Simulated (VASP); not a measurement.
# Si5I: work function with PBE

The system is Si5I, a slab with vacuum.

```
Si I
1.0
     3.86690    0.00000    0.00000
    -1.93345    3.34883    0.00000
     0.00000    0.00000   32.33853
Si I
10 2
Direct
  0.00000 0.00000 0.29285
  0.66667 0.33333 0.31667
  0.66667 0.33333 0.39002
  0.33333 0.66667 0.41453
  0.33333 0.66667 0.48780
  0.00000 0.00000 0.51220
  0.00000 0.00000 0.58547
  0.66667 0.33333 0.60998
  0.66667 0.33333 0.68333
  0.33333 0.66667 0.70715
  0.33333 0.66667 0.78336
  0.00000 0.00000 0.21664
```

The cell was built by a generator and needn't be a form met in nature.

| Quantity | Value |
| --- | --- |
| Program | VASP 6.6.1 |
| Task | work function |
| Functional | PBE |
| Potentials or basis | VASP PAW PBE potentials, release 64 (Si, I) |
| Cutoff | 520 eV |
| k mesh | 12 × 12 × 1 |
| Occupations | gaussian, width 0.03 eV |
| Spin | no spin polarisation |
| Dipole correction | yes |
| Further INCAR settings | ALGO = Fast; EDIFF = 1e-07 |

```yaml
Largest_force: 0.012 eV/Å
Band_gap_on_the_k_mesh: 0.38 eV, indirect (least direct gap 1.08 eV)
Ionisation_potential_of_the_upper_face: 4.50 eV
```

Forces on the atoms (eV/Å):
```
Si   0.000  0.000  0.006
Si   0.000  0.000  0.012
Si   0.000  0.000  0.000
Si   0.000  0.000 -0.005
Si   0.000  0.000 -0.011
Si   0.000  0.000  0.011
Si   0.000  0.000  0.005
Si   0.000  0.000  0.000
Si   0.000  0.000 -0.012
Si   0.000  0.000 -0.006
I    0.000  0.000 -0.004
I    0.000  0.000  0.004
```

Levels at points of the mesh, in eV from the valence-band top:
```csv
k point,band 24,band 25,band 26,band 27,band 28,band 29,band 30,band 31
"(0.00, 0.00, 0.00)",-0.03,-0.03,0.00,0.00,1.08,1.23,1.43,1.77
"(0.50, 0.00, 0.00)",-2.00,-1.87,-0.88,-0.86,0.40,0.64,0.76,1.02
```

Wall time 3.4 min on 8 MPI ranks on Intel(R) Xeon(R) Platinum 8488C (Sapphire Rapids), with other jobs on the host, peak memory 0.65 GiB a rank.

Caveat: spin-orbit coupling is left out, which moves the levels of the heavy elements. A hybrid or GW would open this gap; PBE tends to underestimate it.
